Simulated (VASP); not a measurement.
Data:

```xyz
2
Lattice="0.0000 2.4550 2.4550 2.4550 0.0000 2.4550 2.4550 2.4550 0.0000" Properties=species:S:1:pos:R:3 pbc="T T T"
Eu     0.0000     0.0000     0.0000
O      2.4550     2.4550     2.4550
```

Level of theory: SCAN meta-GGA, VASP's PBE PAW potentials (set 64) (plane waves; VASP 6.6.1). Numerical set-up: 520 eV cut-off, 10×10×10 Γ-centred mesh, tetrahedra with Blöchl corrections, potentials Eu_2 O.

The 4f electrons are frozen in the core of the lanthanide potential, so 4f levels, which can set the real gap, and their magnetism are missing.

**Question.** Predict the energy per atom (σ→0), band gap (over mesh and band path) with the smallest direct gap where there is one.

**Answer.** 
```yaml
band gap (over mesh and band path): 3.02 eV
smallest direct gap (over mesh and band path): 3.02 eV
energy per atom (σ→0): -27.744 eV/atom
```

The compound is EuO in the rock salt structure. It was relaxed first, which changed the volume by -13 %.
